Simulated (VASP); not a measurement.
Consider the following.

```
NaTiS2
1.0
    1.71504     0.99018     6.58811
   -1.71504     0.99018     6.58811
    0.00000    -1.98036     6.58811
Na Ti S
1 1 2
Direct
  0.50000   0.50000   0.50000
  0.00000   0.00000   0.00000
  0.73849   0.73849   0.73849
  0.26151   0.26151   0.26151
```

Calculation: LDA (Ceperley-Alder, Perdew-Zunger), VASP's LDA PAW potentials (set 64) (plane waves; VASP 6.6.1). Settings: 400 eV cut-off, 12×12×12 Γ-centred mesh, tetrahedra with Blöchl corrections, potentials Na_pv Ti_sv S.

The cores are frozen, which limits the accuracy of field gradients.

Q: Give the principal components of the electric field gradient (V/Å²) and the asymmetry η at each nucleus.

A: 
```
atom   Vxx   Vyy    Vzz     η
----  ----  ----  -----  ----
Na1    2.4   2.4   -4.8  0.00
Ti2   11.1  11.1  -22.2  0.00
S3     2.1   2.1   -4.2  0.00
S4     2.1   2.1   -4.2  0.00
```

The structure comes from a computed database's NaTiS2 entry (R-3m); how it stands against other phases isn't given here. It was relaxed first, which changed the volume by -8 %.
